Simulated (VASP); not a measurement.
Input for VASP

**INCAR**
```
SYSTEM = TlBr
PREC = Accurate
ENCUT = 400
EDIFF = 1E-6
NELM = 100
ALGO = Normal
LREAL = .FALSE.
LASPH = .TRUE.
ISMEAR = -1
SIGMA = 0.8
GGA = PE
LMAXMIX = 4
LWAVE = .FALSE.
LCHARG = .FALSE.
ISIF = 2
```

File KPOINTS:
```
Automatic mesh
0
Gamma
5 5 5
0 0 0
```

File POSCAR:
```
TlBr
1
    3.9900000000     0.0000000000     0.0000000000
    0.0000000000     3.9900000000     0.0000000000
    0.0000000000     0.0000000000     3.9900000000
Tl Br
1 1
Direct
  0.0000000000   0.0000000000   0.0000000000
  0.5000000000   0.5000000000   0.5000000000
```

POTCAR, in this order: Tl_d Br (PBE.64 set). Program: vasp_std.

The run wrote:

**standard output**
```
 POSCAR found type information on POSCAR TlBr
 POSCAR found :  2 types and       2 ions
 Reading from existing POTCAR
 Reading from existing POTCAR
 LDA part: xc-table for (Slater+PW92), standard interpolation
 POSCAR, INCAR and KPOINTS ok, starting setup
 WAVECAR not read
 entering main loop
       N       E                     dE             d eps       ncg     rms          rms(c)
DAV:   1     0.828624378253E+02    0.82862E+02   -0.85579E+03   288   0.995E+02
DAV:   2    -0.278663153441E+01   -0.85649E+02   -0.83943E+02   358   0.221E+02
DAV:   3    -0.605245617752E+01   -0.32658E+01   -0.32567E+01   304   0.389E+01
DAV:   4    -0.606901920634E+01   -0.16563E-01   -0.16562E-01   346   0.346E+00
DAV:   5    -0.606916394849E+01   -0.14474E-03   -0.14474E-03   298   0.317E-01    0.311E+00
DAV:   6    -0.590654910664E+01    0.16261E+00   -0.29710E-01   322   0.311E+00    0.184E+00
DAV:   7    -0.589662798052E+01    0.99211E-02   -0.69842E-02   280   0.129E+00    0.893E-01
DAV:   8    -0.589679428656E+01   -0.16631E-03   -0.10098E-02   280   0.779E-01    0.143E-01
DAV:   9    -0.589656170747E+01    0.23258E-03   -0.10399E-03   328   0.214E-01    0.515E-02
DAV:  10    -0.589662906268E+01   -0.67355E-04   -0.20380E-04   286   0.840E-02    0.172E-02
DAV:  11    -0.589662167841E+01    0.73843E-05   -0.25246E-05   298   0.368E-02    0.488E-03
DAV:  12    -0.589662211775E+01   -0.43934E-06   -0.28887E-06   290   0.137E-02
   1 F= -.58966221E+01 E0= -.52539652E+01  d E =-.128531E+01
```

OUTCAR:
```
------------------------ aborting loop because EDIFF is reached ----------------------------------------
  FORCE on cell =-STRESS in cart. coord.  units (eV):
  Direction    XX          YY          ZZ          XY          YZ          ZX
  --------------------------------------------------------------------------------------
  Total        0.6530325      0.6530325      0.6530325      0.0000000      0.0000000     -0.0000000
  in kB       16.4712539     16.4712539     16.4712539      0.0000000      0.0000000     -0.0000000
  external PRESSURE =      16.4712539 kB  Pullay stress =       0.0000000 kB
  volume of cell :       63.52
      direct lattice vectors                 reciprocal lattice vectors
     3.990000000  0.000000000  0.000000000     0.250626566  0.000000000  0.000000000
     0.000000000  3.990000000  0.000000000     0.000000000  0.250626566  0.000000000
     0.000000000  0.000000000  3.990000000     0.000000000  0.000000000  0.250626566
  FREE ENERGIE OF THE ION-ELECTRON SYSTEM (eV)
  ---------------------------------------------------
  free  energy   TOTEN  =        -5.8966221178 eV

  energy  without entropy=       -4.6113082502  energy(sigma->0) =       -5.25396518
```
(Selected blocks of OUTCAR.)

Task: Read input and log: which fault does this run have?
A) Methfessel-Paxton smearing was used on a material with a gap
B) LEPSILON was set with a meta-GGA
C) the lattice vectors carry noise near SYMPREC
D) SIGMA is far too large

Result: D, SIGMA is far too large. The run ends without an error. Against the sound run, the energy per atom (σ→0) increases by 0.141 eV/atom; the pressure rises by 0.70 GPa; the band gap rises by 0.13 eV.

To mend it, set ISMEAR = 0, set SIGMA = 0.05.

The mended run (PBE GGA, plane waves, VASP's PBE PAW potentials (set 64)) converges, and its OSZICAR ends with
```
   1 F= -.55358628E+01 E0= -.55358628E+01  d E =-.289048E-11
```

The compound is TlBr in the CsCl type structure. The cell was not relaxed at this level.
